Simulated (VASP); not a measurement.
VASP runs on PtSe2 (atoms displaced from the space group 164 structure) share one base input (PBE GGA, plane waves, VASP's PBE PAW potentials (set 64)) and change the settings named in each case.

### POSCAR
```
PtSe2
1.0
  1.8151870000  -3.2568990000   0.0000000000
  1.8151870000   3.2568990000   0.0000000000
  0.0000000000   0.0000000000   5.1615400000
Pt Se
1 2
direct
  0.0000000000   0.0000000000   0.0000000000
  0.3333330000   0.6666670000   0.2550000000
  0.6865150000   0.3531810000   0.7450000000
```

**INCAR**
```
GGA  =  PE
LASPH  =  .True.   ! aspherical one-centre terms
NELM  =  100   ! most electronic steps
SYSTEM  =  PtSe2
ENCUT  =  400   ! plane-wave cut-off (eV)
ALGO  =  Normal
LCHARG  =  .False.
LWAVE  =  .False.
ISMEAR  =  0
SIGMA  =  0.05   ! width (eV)
EDIFF  =  1E-6   ! SCF stop (eV)
ISIF  =  2   ! forces and stress, cell fixed
LMAXMIX  =  6   ! l cut-off of mixed one-centre charges
PREC  =  Accurate
LREAL  =  .False.   ! projection in real space or not
```

KPOINTS:
```
kpoints
0
G
6 6 4
0 0 0
```

POTCAR, in this order: Pt Se (PBE.64 set). Program: vasp_std.

```json
[
 {"change": "base run", "E(σ→0) (eV/atom)": "-4.7187", "largest force (eV/Å)": "0.713", "−TS (eV)": "-0.0014"},
 {"change": "NELECT = 21.5", "E(σ→0) (eV/atom)": "-5.7051", "largest force (eV/Å)": "0.638", "−TS (eV)": "-0.0022"},
 {"change": "NELECT = 21.9", "E(σ→0) (eV/atom)": "-4.9315", "largest force (eV/Å)": "0.705", "−TS (eV)": "-0.0002"},
 {"change": "NELECT = 21.98", "E(σ→0) (eV/atom)": "-4.7618", "largest force (eV/Å)": "0.712", "−TS (eV)": "-0.0010"},
 {"change": "NELECT = 22.02", "E(σ→0) (eV/atom)": "-4.6754", "largest force (eV/Å)": "0.713", "−TS (eV)": "-0.0016"},
 {"change": "NELECT = 22.1", "E(σ→0) (eV/atom)": "-4.5014", "largest force (eV/Å)": "0.723", "−TS (eV)": "-0.0003"},
 {"change": "NELECT = 22.5", "E(σ→0) (eV/atom)": "-3.5925", "largest force (eV/Å)": "0.944", "−TS (eV)": "-0.0016"}
]
```
 Charged cells carry a uniform compensating background. Their energies depend on the zero chosen for the average electrostatic potential, so the rise with NELECT doesn't measure stability or electron affinity. The uneven changes in −TS reflect the few k-points near the Fermi level on the 6×6×4 mesh, not a trend with charge. Unless said otherwise, spin-orbit coupling is left out, though it shifts the bands of the heavy elements here.

Left out are runs that ran out of time, are held back, or changed the cell or the kind of run, fixed moments of cells without a moment, rows past the twelfth, gaps on odd meshes, pressures of charged cells and columns that move by less than the noise.

The compound is PtSe2 in the 1T layered structure. The cell was not relaxed at this level, it is distorted from the ideal structure.
